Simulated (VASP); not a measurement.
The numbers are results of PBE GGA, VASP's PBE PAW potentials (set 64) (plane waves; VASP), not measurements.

Input for VASP

POSCAR:
```
HfS2
1.0
  1.8242401190  -3.1596763528   0.0000000000
  1.8242401190   3.1596763528   0.0000000000
  0.0000000000   0.0000000000   6.5570442523
Hf S
1 2
Cartesian
  1.8242401190   3.1596763528   0.0000000000
  1.8242401190   1.0532275574   1.4421161805
  1.8242401190  -1.0532275574   5.1149280718
```

KPOINTS:
```
Automatic mesh
0
Gamma
6 6 3
0 0 0
```

INCAR:
```
ALGO = Normal
EDIFF = 1E-6
EDIFFG = -0.02
ENCUT = 400
GGA = PE
IBRION = 2
ISIF = 3
ISMEAR = 0
LASPH = .TRUE.
LCHARG = .FALSE.
LMAXMIX = 6
LREAL = .FALSE.
LWAVE = .FALSE.
NELM = 100
NSW = 60
PREC = Accurate
SIGMA = 0.05
SYSTEM = HfS2
```

POTCAR, in this order: Hf_pv S (PBE.64 set). Program: vasp_std.

Output

File OSZICAR:
```
       N       E                     dE             d eps       ncg     rms          rms(c)
DAV:   1     0.795079474047E+02    0.79508E+02   -0.97467E+03   542   0.104E+03
DAV:   2    -0.200600869006E+02   -0.99568E+02   -0.97564E+02   664   0.227E+02
DAV:   3    -0.247386066132E+02   -0.46785E+01   -0.46708E+01   706   0.467E+01
DAV:   4    -0.248009331816E+02   -0.62327E-01   -0.62311E-01   657   0.608E+00
DAV:   5    -0.248026446508E+02   -0.17115E-02   -0.17113E-02   735   0.917E-01    0.484E+01
DAV:   6    -0.230250267075E+02    0.17776E+01   -0.59170E+00   608   0.121E+01    0.366E+01
DAV:   7    -0.229825622184E+02    0.42464E-01   -0.18227E+00   657   0.844E+00    0.355E+00
DAV:   8    -0.229219768067E+02    0.60585E-01   -0.30368E-01   601   0.344E+00    0.182E+00
DAV:   9    -0.229195463333E+02    0.24305E-02   -0.30117E-02   720   0.114E+00    0.885E-01
DAV:  10    -0.229195673687E+02   -0.21035E-04   -0.31165E-03   699   0.319E-01    0.325E-01
DAV:  11    -0.229196792858E+02   -0.11192E-03   -0.61769E-04   697   0.149E-01    0.324E-01
DAV:  12    -0.229196534439E+02    0.25842E-04   -0.11151E-04   671   0.586E-02    0.882E-02
DAV:  13    -0.229196564110E+02   -0.29672E-05   -0.10847E-05   671   0.231E-02    0.169E-02
DAV:  14    -0.229196574107E+02   -0.99967E-06   -0.15132E-06   642   0.899E-03
   1 F= -.22919657E+02 E0= -.22919657E+02  d E =-.229197E+02
```

**OUTCAR**
```
------------------------ aborting loop because EDIFF is reached ----------------------------------------
  FORCE on cell =-STRESS in cart. coord.  units (eV):
  Direction    XX          YY          ZZ          XY          YZ          ZX
  --------------------------------------------------------------------------------------
  Total       -0.0295326     -0.0295326      0.0164720      0.0000000      0.0000000      0.0000000
  in kB       -0.6259645     -0.6259644      0.3491363      0.0000000      0.0000000      0.0000000
  external PRESSURE =      -0.3009309 kB  Pullay stress =       0.0000000 kB
  volume of cell :       75.59
      direct lattice vectors                 reciprocal lattice vectors
     1.824240119 -3.159676353  0.000000000     0.274086725 -0.158244055  0.000000000
     1.824240119  3.159676353  0.000000000     0.274086725  0.158244055  0.000000000
     0.000000000  0.000000000  6.557044252     0.000000000  0.000000000  0.152507740
  FREE ENERGIE OF THE ION-ELECTRON SYSTEM (eV)
  ---------------------------------------------------
  free  energy   TOTEN  =       -22.9196574107 eV

  energy  without entropy=      -22.9196574107  energy(sigma->0) =      -22.91965741

 reached required accuracy - stopping structural energy minimisation
```
(Selected blocks of OUTCAR.)

Without a dispersion term in the relaxation, distances and binding between the weakly bound layers, chains or molecules are unreliable, and so is what depends on them.

The compound is HfS2 in the 1T layered structure. It was relaxed first, which changed the volume by +13 %. The start is the result of an earlier pass.
